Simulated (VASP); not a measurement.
Data:

```
CELL_PARAMETERS angstrom
      0.00000     2.57257     2.57257
      2.57257     0.00000     2.57257
      2.57257     2.57257     0.00000
ATOMIC_POSITIONS crystal
  Ca 0.00000 0.00000 0.00000
  F  0.25000 0.25000 0.25000
  F  0.75000 0.75000 0.75000
```

These are PBEsol GGA, VASP's PBE PAW potentials (set 64) (plane waves; VASP) values and carry that method's errors. Numerical set-up: 620 eV cut-off, 7×7×7 Γ-centred mesh, Gaussian smearing of 0.050 eV, potentials Ca_sv F.

Energy and stress use the plane-wave basis of the starting cell. That cell is already compressed, with a pressure of about 20 GPa, so changes from it aren't changes from zero pressure.

Problem. The ions, cell shape and volume at an external pressure of 30.0 GPa are relaxed. Which structure does the run end with?

Solution. 
```
CELL_PARAMETERS angstrom
      0.00000     2.52824     2.52824
      2.52824     0.00000     2.52824
      2.52824     2.52824     0.00000
ATOMIC_POSITIONS crystal
  Ca 0.00000 0.00000 0.00000
  F  0.25000 0.25000 0.25000
  F  0.75000 0.75000 0.75000
```
Space group Fm-3m (225), at a tolerance of 0.03 Å.

Problem. How do energy and volume change from the first to the last step?

Solution. The energy (σ→0) changes by +89.1 meV/atom and the volume by -5.1 %, in 3 ionic steps.

The compound is CaF2 in the fluorite structure. This run relaxes it under an external pressure of 30 GPa. Symmetry was kept, so distortions that lower it aren't found. Fluorite is metastable at this pressure: CaF2 transforms to the denser cotunnite structure well below it, which this relaxation can't reach.
